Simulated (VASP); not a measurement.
VASP input:

INCAR:
```
SYSTEM = Mg2Ge
PREC = Accurate
ENCUT = 180
EDIFF = 1E-6
NELM = 100
ALGO = Normal
LREAL = .FALSE.
LASPH = .TRUE.
ISMEAR = 0
SIGMA = 0.05
GGA = PE
LMAXMIX = 4
LWAVE = .FALSE.
LCHARG = .FALSE.
ISIF = 3
IBRION = 2
NSW = 40
EDIFFG = -0.01
```

**KPOINTS**
```
Automatic mesh
0
Gamma
5 5 5
0 0 0
```

File POSCAR:
```
Mg2Ge
1
    0.0000000000     3.2589000000     3.2589000000
    3.2589000000     0.0000000000     3.2589000000
    3.2589000000     3.2589000000     0.0000000000
Mg Ge
2 1
Direct
  0.2500000000   0.2500000000   0.2500000000
  0.7500000000   0.7500000000   0.7500000000
  0.0000000000   0.0000000000   0.0000000000
```

POTCAR, in this order: Mg Ge_d (PBE.64 set). Program: vasp_std.

Output

standard output:
```
 POSCAR found type information on POSCAR MgGe
 POSCAR found :  2 types and       3 ions
 Reading from existing POTCAR
 Reading from existing POTCAR
 LDA part: xc-table for (Slater+PW92), standard interpolation
 POSCAR, INCAR and KPOINTS ok, starting setup
 WAVECAR not read
 entering main loop
       N       E                     dE             d eps       ncg     rms          rms(c)
DAV:   1     0.430695063596E+02    0.43070E+02   -0.59594E+03   292   0.707E+02
DAV:   2    -0.237772537110E+01   -0.45447E+02   -0.44728E+02   305   0.171E+02
DAV:   3    -0.414473234729E+01   -0.17670E+01   -0.17656E+01   300   0.357E+01
DAV:   4    -0.415851313936E+01   -0.13781E-01   -0.13780E-01   315   0.315E+00
DAV:   5    -0.415873462908E+01   -0.22149E-03   -0.22149E-03   295   0.366E-01    0.466E+00
DAV:   6    -0.334393830045E+01    0.81480E+00   -0.83130E-01   310   0.958E+00    0.211E+00
DAV:   7    -0.313158088211E+01    0.21236E+00   -0.70833E-01   305   0.791E+00    0.401E-01
DAV:   8    -0.313512655396E+01   -0.35457E-02   -0.19092E-02   275   0.961E-01    0.200E-01
DAV:   9    -0.313592773187E+01   -0.80118E-03   -0.18285E-03   293   0.421E-01    0.269E-02
DAV:  10    -0.313591671443E+01    0.11017E-04   -0.10984E-04   310   0.107E-01    0.103E-02
DAV:  11    -0.313593527648E+01   -0.18562E-04   -0.48463E-05   290   0.558E-02    0.593E-03
DAV:  12    -0.313593141836E+01    0.38581E-05   -0.11048E-05   295   0.289E-02    0.160E-03
DAV:  13    -0.313593132012E+01    0.98243E-07   -0.62934E-07   160   0.692E-03
   1 F= -.31359313E+01 E0= -.31359313E+01  d E =-.313593E+01
 bond charge predicted

 -----------------------------------------------------------------------------
|                                                                             |
|     EEEEEEE  RRRRRR   RRRRRR   OOOOOOO  RRRRRR      ###     ###     ###     |
|     E        R     R  R     R  O     O  R     R     ###     ###     ###     |
|     E        R     R  R     R  O     O  R     R     ###     ###     ###     |
|     EEEEE    RRRRRR   RRRRRR   O     O  RRRRRR       #       #       #      |
|     E        R   R    R   R    O     O  R   R                               |
|     E        R    R   R    R   O     O  R    R      ###     ###     ###     |
|     EEEEEEE  R     R  R     R  OOOOOOO  R     R     ###     ###     ###     |
|                                                                             |
|     Orbital orthonormalization failed in the inversion of matrix            |
|     LAPACK: Routine ZPOTRF failed! kpoint: 1 spin: 1                        |
|                                                                             |
|     Possible solutions for this issue are:                                  |
|     - Please check whether the atoms are too close to each other.           |
|     - Decreasing POTIM might help during relaxations or MDs.                |
|     - Deleting CHGCAR or WAVECAR if incompatible with the structure.        |
|     - Try calculating without symmetrizing (ISYM = 0 or ISYM = -1).         |
|                                                                             |
|       ---->  I REFUSE TO CONTINUE WITH THIS SICK JOB ... BYE!!! <----       |
|                                                                             |
 -----------------------------------------------------------------------------
```

Task: From input and log, find the fault in this run and mend it.

Result: The cause: ENCUT is too low for a cell relaxation, so Pulay stress biases the volume. VASP stops with an error: Orbital orthonormalization failed in the inversion of matrix LAPACK: Routine ZPOTRF failed! kpoint: 1 spin: 1 Possible solutions for this issue are: - Please check whether the atoms are too close to each other. - Decreasing POTIM might help during relaxations or MDs. - Deleting CHGCAR or WAVECAR if incompatible with the structure. - Try calculating without symmetrizing (ISYM = 0 or ISYM = -1). ----> I REFUSE TO CONTINUE WITH THIS SICK JOB ... BYE!!! <---- To mend it, set ENCUT = 400.

The mended run (PBE GGA, plane waves, VASP's PBE PAW potentials (set 64)) converges, and its OSZICAR ends with
```
   2 F= -.82988065E+01 E0= -.82988065E+01  d E =-.276272E-01
```

The compound is Mg2Ge in the antifluorite structure. The cell was not relaxed at this level.
